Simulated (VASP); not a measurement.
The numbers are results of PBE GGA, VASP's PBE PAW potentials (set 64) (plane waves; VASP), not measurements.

The input files of a VASP run:

INCAR:
```
# general
SYSTEM  = Cu(211) slab
PREC    = Normal
ENCUT   = 400   # plane-wave cut-off (eV)
LREAL   = F   # projection in real space or not
LASPH   = T

# electronic loop
EDIFF   = 1E-6   # SCF stop (eV)
NELM    = 100   # most electronic steps
NELMIN  = 4
ALGO    = Normal   # blocked Davidson
LMAXMIX = 4   # l cut-off of mixed one-centre charges

# smearing
ISMEAR  = 1
SIGMA   = 0.1

# functional
GGA     = PE

# output
LWAVE   = F
LCHARG  = F
LORBIT  = 11   # lm-projected
LVHAR   = T

# other
LDIPOL  = T
IDIPOL  = 3
DIPOL   = 0.5 0.5 0.5
```

File POSCAR:
```
Cu(211) slab
1
    6.2899480672     0.0000000000     0.0000000000
    0.0000000000     2.5678602332     0.0000000000
    0.0000000000     0.0000000000    25.4672347474
Cu
14
Direct
  0.8394485083   0.2500000000   0.3150586885
  0.1662765685   0.7500000000   0.3402592799
  0.4957653695   0.2500000000   0.3662328774
  0.8262010026   0.7500000000   0.3984164725
  0.1663212634   0.2500000000   0.4272005098
  0.4984690740   0.7500000000   0.4559362505
  0.8330907823   0.2500000000   0.4852962611
  0.1669092177   0.7500000000   0.5147037389
  0.5015309260   0.2500000000   0.5440637495
  0.8336787366   0.7500000000   0.5727994902
  0.1737989974   0.2500000000   0.6015835275
  0.5042346305   0.7500000000   0.6337671226
  0.8337234315   0.2500000000   0.6597407201
  0.1605514917   0.7500000000   0.6849413115
```

KPOINTS:
```
Automatic
0
G
  5 11 1
```

POTCAR, in this order: Cu (PBE.64 set). Program: vasp_std. Read from the step before: WAVECAR.

Output of the run:

### OSZICAR
```
       N       E                     dE             d eps       ncg     rms          rms(c)
DAV:   1    -0.492300269291E+02   -0.49230E+02   -0.11881E-03  3856   0.166E+00    0.121E-01
DAV:   2    -0.492305558516E+02   -0.52892E-03   -0.61404E-03  3864   0.375E+00    0.205E-01
DAV:   3    -0.492295456134E+02    0.10102E-02   -0.22440E-03  3752   0.222E+00    0.510E-03
DAV:   4    -0.492295526212E+02   -0.70078E-05   -0.55879E-05  4552   0.831E-02    0.504E-03
DAV:   5    -0.492295532472E+02   -0.62601E-06   -0.72378E-06  3408   0.360E-02
   1 F= -.49229553E+02 E0= -.49228741E+02  d E =-.243567E-02
```

File OUTCAR:
```
------------------------ aborting loop because EDIFF is reached ----------------------------------------
  FORCE on cell =-STRESS in cart. coord.  units (eV):
  Direction    XX          YY          ZZ          XY          YZ          ZX
  --------------------------------------------------------------------------------------
  Total       -1.9363246     -4.7338107     -1.2063968      0.0000000      0.0000000      0.0958173
  in kB       -7.5420344    -18.4383151     -4.6989468      0.0000000      0.0000000      0.3732108
  external PRESSURE =     -10.2264321 kB  Pullay stress =       0.0000000 kB
  volume of cell :      411.34
      direct lattice vectors                 reciprocal lattice vectors
     6.289948067  0.000000000  0.000000000     0.158983825  0.000000000  0.000000000
     0.000000000  2.567860233  0.000000000     0.000000000  0.389429295  0.000000000
     0.000000000  0.000000000 25.467234747     0.000000000  0.000000000  0.039266140
 POSITION                                       TOTAL-FORCE (eV/Angst)
 -----------------------------------------------------------------------------------
      5.28009      0.64197      8.02367        -0.008098      0.000000      0.012777
      1.04587      1.92590      8.66546         0.002954     -0.000000      0.013278
      3.11834      0.64197      9.32694        -0.003712      0.000000      0.021310
      5.19676      1.92590     10.14657        -0.001394      0.000000      0.003799
      1.04615      0.64197     10.87962        -0.014223      0.000000     -0.018180
      3.13534      1.92590     11.61144        -0.002618     -0.000000     -0.009204
      5.24010      0.64197     12.35915        -0.002943      0.000000      0.004351
      1.04985      1.92590     13.10808         0.002943      0.000000     -0.004351
      3.15460      0.64197     13.85580         0.002618      0.000000      0.009204
      5.24380      1.92590     14.58762         0.014223      0.000000      0.018180
      1.09319      0.64197     15.32067         0.001394      0.000000     -0.003799
      3.17161      1.92590     16.14030         0.003712      0.000000     -0.021310
      5.24408      0.64197     16.80177        -0.002954      0.000000     -0.013278
      1.00986      1.92590     17.44356         0.008098      0.000000     -0.012777
 -----------------------------------------------------------------------------------
    total drift:                                0.000000      0.000000      0.000000
  FREE ENERGIE OF THE ION-ELECTRON SYSTEM (eV)
  ---------------------------------------------------
  free  energy   TOTEN  =       -49.2295532472 eV

  energy  without entropy=      -49.2271175726  energy(sigma->0) =      -49.22874136

 total charge

# of ion       s       p       d       tot
------------------------------------------
    1        0.454   0.240   9.219   9.914
    2        0.452   0.296   9.187   9.936
    3        0.443   0.317   9.177   9.937
    4        0.446   0.375   9.176   9.996
    5        0.441   0.364   9.175   9.979
    6        0.439   0.361   9.176   9.977
    7        0.441   0.371   9.172   9.984
    8        0.441   0.371   9.172   9.984
    9        0.439   0.361   9.176   9.977
   10        0.441   0.364   9.175   9.979
   11        0.446   0.375   9.176   9.996
   12        0.443   0.317   9.177   9.937
   13        0.452   0.296   9.187   9.936
   14        0.454   0.240   9.219   9.914
--------------------------------------------------
tot          6.233   4.649 128.564 139.446
```
(Selected blocks of OUTCAR.)

The cell is a thin slab with vacuum, built from Cu (fcc): (211) face.
